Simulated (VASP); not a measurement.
All values below come from PBEsol GGA, VASP's PBE PAW potentials (set 64) (plane waves; VASP 6.6.1).

Input for VASP

**KPOINTS**
```
Automatic
0
G
 12 12 12
0 0 0
```

### POSCAR
```
HgS
1
    0.0000000000     2.9439770392     2.9439770392
    2.9439770392     0.0000000000     2.9439770392
    2.9439770392     2.9439770392     0.0000000000
Hg S
1 1
Direct
  0.0000000000   0.0000000000   0.0000000000
  0.2500000000   0.2500000000   0.2500000000
```

**INCAR**
```
SYSTEM = HgS
PREC = Accurate
ENCUT = 400
EDIFF = 1E-7
NELM = 100
ALGO = Normal
LREAL = .FALSE.
LASPH = .TRUE.
ISMEAR = -5
GGA = PS
LMAXMIX = 6
LWAVE = .FALSE.
LCHARG = .TRUE.
LORBIT = 11
NEDOS = 601
ISIF = 2
```

POTCAR, in this order: Hg S (PBE.64 set). Program: vasp_std.

Output

OSZICAR:
```
       N       E                     dE             d eps       ncg     rms          rms(c)
DAV:   1     0.977270583887E+02    0.97727E+02   -0.77487E+03  1944   0.102E+03
DAV:   2    -0.157897927861E+01   -0.99306E+02   -0.94847E+02  2147   0.262E+02
DAV:   3    -0.565939652579E+01   -0.40804E+01   -0.40637E+01  2207   0.546E+01
DAV:   4    -0.568960054582E+01   -0.30204E-01   -0.30199E-01  2132   0.491E+00
DAV:   5    -0.569002391037E+01   -0.42336E-03   -0.42336E-03  2222   0.565E-01    0.104E+01
DAV:   6    -0.529284206422E+01    0.39718E+00   -0.86358E-01  2773   0.149E+01    0.790E+00
DAV:   7    -0.528222133824E+01    0.10621E-01   -0.16173E-01  1912   0.343E+00    0.345E+00
DAV:   8    -0.527872311270E+01    0.34982E-02   -0.20083E-02  2067   0.208E+00    0.241E-01
DAV:   9    -0.527833726220E+01    0.38585E-03   -0.23964E-03  2172   0.836E-01    0.652E-02
DAV:  10    -0.527835497630E+01   -0.17714E-04   -0.19509E-04  2052   0.146E-01    0.637E-02
DAV:  11    -0.527835713727E+01   -0.21610E-05   -0.74486E-06  2237   0.224E-02    0.550E-02
DAV:  12    -0.527836398586E+01   -0.68486E-05   -0.16394E-05  1912   0.530E-02    0.268E-02
DAV:  13    -0.527836292273E+01    0.10631E-05   -0.58008E-06  2102   0.182E-02    0.125E-02
DAV:  14    -0.527836293918E+01   -0.16451E-07   -0.35857E-07  2012   0.585E-03
   1 F= -.52783629E+01 E0= -.52783629E+01  d E =0.000000E+00
```

### OUTCAR
```
------------------------ aborting loop because EDIFF is reached ----------------------------------------
  FORCE on cell =-STRESS in cart. coord.  units (eV):
  Direction    XX          YY          ZZ          XY          YZ          ZX
  --------------------------------------------------------------------------------------
  Total       -0.0047799     -0.0047799     -0.0047799      0.0000000     -0.0000000      0.0000000
  in kB       -0.1500696     -0.1500696     -0.1500696      0.0000000     -0.0000000      0.0000000
  external PRESSURE =      -0.1500696 kB  Pullay stress =       0.0000000 kB
  volume of cell :       51.03
      direct lattice vectors                 reciprocal lattice vectors
     0.000000000  2.943977039  2.943977039    -0.169838281  0.169838281  0.169838281
     2.943977039  0.000000000  2.943977039     0.169838281 -0.169838281  0.169838281
     2.943977039  2.943977039  0.000000000     0.169838281  0.169838281 -0.169838281
  FREE ENERGIE OF THE ION-ELECTRON SYSTEM (eV)
  ---------------------------------------------------
  free  energy   TOTEN  =        -5.2783629392 eV

  energy  without entropy=       -5.2783629392  energy(sigma->0) =       -5.27836294

 total charge

# of ion       s       p       d       tot
------------------------------------------
    1        0.681   0.416   9.393  10.490
    2        1.338   2.289   0.000   3.627
--------------------------------------------------
tot          2.019   2.706   9.393  14.117
```
(Selected blocks of OUTCAR.)

OUTCAR:
```
 val. band max:        1.8393701101   @ k =   0.0000   0.0000   0.0000

 cond. band min:       1.8393703355   @ k =   0.0000   0.0000   0.0000


 Fermi energy:         1.8398617078

 k-point     1 :       0.0000    0.0000    0.0000
  band No.  band energies     occupation
      1     -11.3212      2.00000
      2      -5.1715      2.00000
      3      -5.1715      2.00000
      4      -5.1715      2.00000
      5      -4.2877      2.00000
      6      -4.2877      2.00000
      7       1.2645      2.00000
      8       1.8394      2.00000
      9       1.8394      2.00000
     10       1.8394      0.00000
     11       7.7990      0.00000
     12       7.7990      0.00000
     13       7.7990      0.00000

 k-point     2 :       0.0833    0.0000    0.0000
  band No.  band energies     occupation
      1     -11.2871      2.00000
      2      -5.1622      2.00000
      3      -5.1549      2.00000
      4      -5.1549      2.00000
      5      -4.2893      2.00000
      6      -4.2893      2.00000
      7       0.7068      2.00000
      8       1.7704      2.00000
      9       1.7704      2.00000
     10       2.2900     -0.00000
     11       7.5629      0.00000
     12       7.8962      0.00000
     13       7.8962      0.00000

 k-point     3 :       0.1667    0.0000    0.0000
  band No.  band energies     occupation
      1     -11.1929      2.00000
      2      -5.1190      2.00000
      3      -5.1109      2.00000
      4      -5.1109      2.00000
      5      -4.2903      2.00000
      6      -4.2903      2.00000
      7      -0.1620      2.00000
      8       1.5872      2.00000
      9       1.5872      2.00000
     10       2.8133      0.00000
     11       7.2684      0.00000
     12       8.1333      0.00000
     13       8.1333      0.00000

 k-point     4 :       0.2500    0.0000    0.0000
  band No.  band energies     occupation
      1     -11.0610      2.00000
      2      -5.0558      2.00000
      3      -5.0558      2.00000
...
```

For a metal the tetrahedron method with Blöchl corrections gives inexact stress and forces. Unless said otherwise, spin-orbit coupling is left out, though it shifts the bands of the heavy elements here.

The compound is HgS in the zinc blende structure, metacinnabar; cinnabar is the stable form. It was relaxed first.
